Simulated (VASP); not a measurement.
Level of theory: PBEsol GGA, VASP's PBE PAW potentials (set 64) (plane waves; VASP).

VASP input:

### INCAR
```
SYSTEM  =  Sc
PREC  =  Accurate; ENCUT  =  500; LREAL  =  .FALSE.
LASPH  =  .TRUE.
EDIFF  =  1E-6; NELM  =  100; ALGO  =  Normal
LMAXMIX  =  4
ISMEAR  =  1; SIGMA  =  0.1
GGA  =  PS
IBRION  =  2; NSW  =  40; ISIF  =  3
EDIFFG  =  -0.02; PSTRESS  =  300
LWAVE  =  .FALSE.; LCHARG  =  .FALSE.
```

**KPOINTS**
```
Automatic mesh
0
Gamma
14 14 8
0 0 0
```

### POSCAR
```
Sc
1
    1.4762296263    -2.5569046109    -0.0000000000
    1.4762296263     2.5569046109     0.0000000000
    0.0000000000     0.0000000000     4.5443176460
Sc
2
Direct
  0.3333330000   0.6666670000   0.2500000000
  0.6666670000   0.3333330000   0.7500000000
```

POTCAR, in this order: Sc_sv (PBE.64 set). Program: vasp_std.

The run wrote:

OSZICAR:
```
       N       E                     dE             d eps       ncg     rms          rms(c)
DAV:   1     0.354003789210E+03    0.35400E+03   -0.11275E+04  3632   0.164E+03
DAV:   2     0.701032278339E+01   -0.34699E+03   -0.34243E+03  4707   0.673E+02
DAV:   3    -0.129693913802E+02   -0.19980E+02   -0.19407E+02  6003   0.193E+02
DAV:   4    -0.131997213190E+02   -0.23033E+00   -0.23007E+00  5229   0.195E+01
DAV:   5    -0.132031077878E+02   -0.33865E-02   -0.33860E-02  6042   0.226E+00    0.128E+01
DAV:   6    -0.123723685488E+02    0.83074E+00   -0.16447E+00  4447   0.191E+01    0.473E+00
DAV:   7    -0.122328133411E+02    0.13956E+00   -0.50946E-01  4573   0.995E+00    0.662E-01
DAV:   8    -0.122236820020E+02    0.91313E-02   -0.13754E-02  4994   0.173E+00    0.134E-01
DAV:   9    -0.122235406387E+02    0.14136E-03   -0.92823E-04  5102   0.458E-01    0.149E-02
DAV:  10    -0.122235404946E+02    0.14405E-06   -0.24505E-05  5984   0.852E-02    0.444E-03
DAV:  11    -0.122235388180E+02    0.16767E-05   -0.33170E-07  2500   0.103E-02    0.982E-04
DAV:  12    -0.122235385438E+02    0.27412E-06   -0.80870E-08  2262   0.655E-03
   1 F= -.57999489E+01 E0= -.58004857E+01  d E =-.579995E+01
```

### OUTCAR
```
------------------------ aborting loop because EDIFF is reached ----------------------------------------
  FORCE on cell =-STRESS in cart. coord.  units (eV):
  Direction    XX          YY          ZZ          XY          YZ          ZX
  --------------------------------------------------------------------------------------
  Total        6.4125352      6.4125347      6.4459115      0.0000000     -0.0000000     -0.0000000
  in kB      299.4837257    299.4837010    301.0424928      0.0000000     -0.0000000     -0.0000000
  external PRESSURE =       0.0033065 kB  Pullay stress =     300.0000000 kB
  volume of cell :       34.31
      direct lattice vectors                 reciprocal lattice vectors
     1.476229626 -2.556904611  0.000000000     0.338700695 -0.195548945  0.000000000
     1.476229626  2.556904611  0.000000000     0.338700695  0.195548945  0.000000000
     0.000000000  0.000000000  4.544317646     0.000000000  0.000000000  0.220055040
 POSITION                                       TOTAL-FORCE (eV/Angst)
 -----------------------------------------------------------------------------------
      1.47623      0.85230      1.13608         0.000000      0.000000      0.000000
      1.47623     -0.85230      3.40824        -0.000000     -0.000000      0.000000
 -----------------------------------------------------------------------------------
    total drift:                                0.000072      0.000600     -0.000016
  FREE ENERGIE OF THE ION-ELECTRON SYSTEM (eV)
  ---------------------------------------------------
  free  energy   TOTEN  =       -12.2235385438 eV

  energy  without entropy=      -12.2251490364  energy(sigma->0) =      -12.22407537
  enthalpy is  TOTEN    =        -5.7999488597 eV   P V=        6.4235896842

 reached required accuracy - stopping structural energy minimisation
```
(Selected blocks of OUTCAR.)

The compound is Sc in the hcp structure. It was relaxed first under an external pressure of 30 GPa.
